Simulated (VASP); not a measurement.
Elastic constants (GPa) of a crystal from LDA (Ceperley-Alder, Perdew-Zunger), VASP's LDA PAW potentials (set 64) run with VASP 6.6.1:

```csv
,xx,yy,zz,yz,xz,xy
xx,616.6,117.4,117.4,0.0,0.0,0.0
yy,117.4,616.6,117.4,0.0,0.0,0.0
zz,117.4,117.4,616.6,0.0,0.0,0.0
yz,0.0,0.0,0.0,130.3,0.0,0.0
xz,0.0,0.0,0.0,0.0,130.3,0.0
xy,0.0,0.0,0.0,0.0,0.0,130.3
```

Finite-difference elastic constants of metals are sensitive to mesh and smearing; shear constants can be off by tens of GPa.

### Question
Work out the Voigt, Reuss and Hill moduli, Young's modulus and Poisson's ratio.

### Answer
All eigenvalues are positive (smallest 130.3 GPa), so the crystal is stable. K_V = (C11+C22+C33+2(C12+C13+C23))/9 = (1849.8 + 2×352.2)/9 = 283.8 GPa; G_V = (1849.8 − 352.2 + 3×390.9)/15 = 178.0 GPa. From the compliances, K_R = 283.8 GPa and G_R = 161.1 GPa. Hill: K = 283.8 GPa, G = 169.6 GPa, E = 9KG/(3K+G) = 424.2 GPa, ν = (3K−2G)/(2(3K+G)) = 0.251. K/G = 1.67, below Pugh's 1.75; universal anisotropy A^U = 0.53.

### Question
With a density of 7.53 g/cm³, what are the mean sound speeds?

### Answer
v_l = √((K+4G/3)/ρ) = 8.23 km/s and v_t = √(G/ρ) = 4.75 km/s. The crystal is ZrN (space group Fm-3m), cubic.

The structure comes from a computed database's ZrN entry (Fm-3m); how it stands against other phases isn't given here. It was relaxed first. The electron count is odd and the run is not spin-polarised, which forces a metal.
